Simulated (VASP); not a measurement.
Calculation: PBE GGA, VASP's PBE PAW potentials (set 64) (plane waves; VASP).

Input for VASP

**POSCAR**
```
Mg2Si
1.0
  0.0000000000   2.9438600226   2.9438600226
  2.9438600226   0.0000000000   2.9438600226
  2.9438600226   2.9438600226   0.0000000000
Mg Si
2 1
Direct
  0.2500000000   0.2500000000   0.2500000000
  0.7500000000   0.7500000000   0.7500000000
  0.0000000000   0.0000000000   0.0000000000
```

### INCAR
```
! general
SYSTEM =Mg2Si
PREC   =Accurate
ENCUT  =480
LREAL  =.FALSE.
LASPH  =.TRUE.

! electronic loop
EDIFF  =1E-7   ! SCF stop (eV)
NELM   =100   ! most electronic steps
ALGO   =Normal

! smearing
ISMEAR =0
SIGMA  =0.05

! functional
GGA    =PE

! ions
IBRION =2
NSW    =40   ! most ionic steps
ISIF   =3
EDIFFG =-0.01   ! ionic stop
PSTRESS=200   ! kbar

! output
LWAVE  =.FALSE.
LCHARG =.FALSE.
```

File KPOINTS:
```
Automatic mesh
0
Gamma
 6 6 6
```

POTCAR, in this order: Mg Si (PBE.64 set). Program: vasp_std.

Output

File OSZICAR:
```
       N       E                     dE             d eps       ncg     rms          rms(c)
DAV:   1     0.649662342235E+01    0.64966E+01   -0.27972E+03   256   0.696E+02
DAV:   2    -0.858384983393E+01   -0.15080E+02   -0.14078E+02   368   0.715E+01
DAV:   3    -0.881737717641E+01   -0.23353E+00   -0.23353E+00   328   0.103E+01
DAV:   4    -0.881810293087E+01   -0.72575E-03   -0.72575E-03   400   0.629E-01
DAV:   5    -0.881810389160E+01   -0.96073E-06   -0.96073E-06   328   0.199E-02    0.407E+00
DAV:   6    -0.829968641970E+01    0.51842E+00   -0.10829E+00   272   0.470E+00    0.250E+00
DAV:   7    -0.821192092940E+01    0.87765E-01   -0.45847E-01   336   0.319E+00    0.110E+00
DAV:   8    -0.821093003069E+01    0.99090E-03   -0.16984E-02   296   0.812E-01    0.184E-01
DAV:   9    -0.821059229546E+01    0.33774E-03   -0.10480E-03   352   0.178E-01    0.145E-01
DAV:  10    -0.821060929247E+01   -0.16997E-04   -0.37250E-04   328   0.103E-01    0.132E-01
DAV:  11    -0.821059726076E+01    0.12032E-04   -0.29710E-05   336   0.293E-02    0.274E-02
DAV:  12    -0.821059720102E+01    0.59742E-07   -0.12279E-06   360   0.725E-03    0.998E-03
DAV:  13    -0.821059715988E+01    0.41132E-07   -0.20748E-07   296   0.255E-03
   1 F= -.18411626E+01 E0= -.18410747E+01  d E =-.184116E+01
```

**OUTCAR**
```
------------------------ aborting loop because EDIFF is reached ----------------------------------------
  FORCE on cell =-STRESS in cart. coord.  units (eV):
  Direction    XX          YY          ZZ          XY          YZ          ZX
  --------------------------------------------------------------------------------------
  Total        6.3727827      6.3727827      6.3727827     -0.0000000      0.0000000     -0.0000000
  in kB      200.1051336    200.1051336    200.1051336     -0.0000000      0.0000000     -0.0000000
  external PRESSURE =       0.1051336 kB  Pullay stress =     200.0000000 kB
  volume of cell :       51.02
      direct lattice vectors                 reciprocal lattice vectors
     0.000000000  2.943860023  2.943860023    -0.169845032  0.169845032  0.169845032
     2.943860023  0.000000000  2.943860023     0.169845032 -0.169845032  0.169845032
     2.943860023  2.943860023  0.000000000     0.169845032  0.169845032 -0.169845032
  FREE ENERGIE OF THE ION-ELECTRON SYSTEM (eV)
  ---------------------------------------------------
  free  energy   TOTEN  =        -8.2105971599 eV

  energy  without entropy=       -8.2104213391  energy(sigma->0) =       -8.21050925
  enthalpy is  TOTEN    =        -1.8411626485 eV   P V=        6.3694345114

 reached required accuracy - stopping structural energy minimisation
```
(Selected blocks of OUTCAR.)

The compound is Mg2Si in the antifluorite structure. It was relaxed first under an external pressure of 20 GPa. The k-mesh is coarse (spacing up to 0.31 per Å, 2π included), so the numbers may not be converged in it.
